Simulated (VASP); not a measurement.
VASP runs on Y₂InNi₂ (space group Cmmm) share one base input (LDA (Ceperley-Alder, Perdew-Zunger), plane waves, VASP's LDA PAW potentials (set 64)) and change the settings named in each case.

File KPOINTS:
```
Regular mesh
0
Gamma
 5 5 5
```

INCAR:
```
ALGO  =  Normal
EDIFF  =  1E-6
ENCUT  =  300
ISIF  =  2
ISMEAR  =  0
LASPH  =  .TRUE.
LCHARG  =  .FALSE.
LMAXMIX  =  4
LREAL  =  .FALSE.
LWAVE  =  .FALSE.
NELM  =  100
PREC  =  Accurate
SIGMA  =  0.272
SYSTEM  =  Y2InNi2
```

POSCAR:
```
Y2InNi2
1
    1.9273450000    -7.0824900000     0.0000000000
    1.9273450000     7.0824900000     0.0000000000
    0.0000000000     0.0000000000     3.7188300000
Y In Ni
2 1 2
Direct
  0.3631400000   0.6368600000   0.5000000000
  0.6368600000   0.3631400000   0.5000000000
  0.0000000000   0.0000000000   0.0000000000
  0.7999600000   0.2000400000   0.0000000000
  0.2000400000   0.7999600000   0.0000000000
```

POTCAR, in this order: Y_sv In_d Ni (LDA.64 set). Program: vasp_std.

```csv
change,E(σ→0) (eV/atom),pressure (GPa),largest force (eV/Å),−TS (eV)
base run,-6.6071,-5.30,0.248,-0.1231
"GGA = PS, POTCAR Y_sv In_d Ni (PBE.64 set)",-6.3205,-2.68,0.147,-0.1233
"GGA_COMPAT = .FALSE., LNONCOLLINEAR = .TRUE., LSORBIT = .TRUE., MAGMOM = 0.0 0.0 0.0 0.0 0.0 0.0 0.0 0.0 0.0 0.0 0.0 0.0 0.0 0.0 0.0, program vasp_ncl",-6.6400,-5.83,0.242,-0.1223
KPOINTS 7×7×7 Γ-centred mesh,-6.6170,-5.36,0.274,-0.1057
```
 Energies of different potentials or functionals have different zeros.  Unless said otherwise, spin-orbit coupling is left out, though it shifts the bands of the heavy elements here. At 300 eV the pressure can carry a Pulay error.

Left out are runs that ran out of time, are held back, or changed the cell or the kind of run, fixed moments of cells without a moment, rows past the twelfth, gaps on odd meshes, pressures of charged cells and columns that move by less than the noise.

The structure comes from a computed database's Y2InNi2 entry; how it stands against other phases isn't given here. The cell was not relaxed at this level, forces remain on its atoms.
